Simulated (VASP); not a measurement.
Data:

```xyz
3
Lattice="0.0000 3.1129 3.1129 3.1129 0.0000 3.1129 3.1129 3.1129 0.0000" Properties=species:S:1:pos:R:3 pbc="T T T"
Ba     0.0000     0.0000     0.0000
F      1.5564     1.5564     1.5564
F      4.6693     4.6693     4.6693
```

Computed with r2SCAN meta-GGA, VASP's PBE PAW potentials (set 64) (plane waves; VASP). Settings: 520 eV cut-off, 8×8×8 Γ-centred mesh, Gaussian smearing of 0.010 eV, potentials Ba_sv F.

### Question
The job: BaF2 (fluorite), 3 atoms, r2SCAN, optics run with many empty bands, 520 eV, 8×8×8 Γ-centred mesh. Roughly how much core time does it take on a busy server core?

### Answer
About 4 core-minutes (one run on a shared machine, a rough figure). It had 29 irreducible k-points, 48 bands, up to 1639 plane waves and 21 electronic steps.

The compound is BaF2 in the fluorite structure. It was relaxed first.
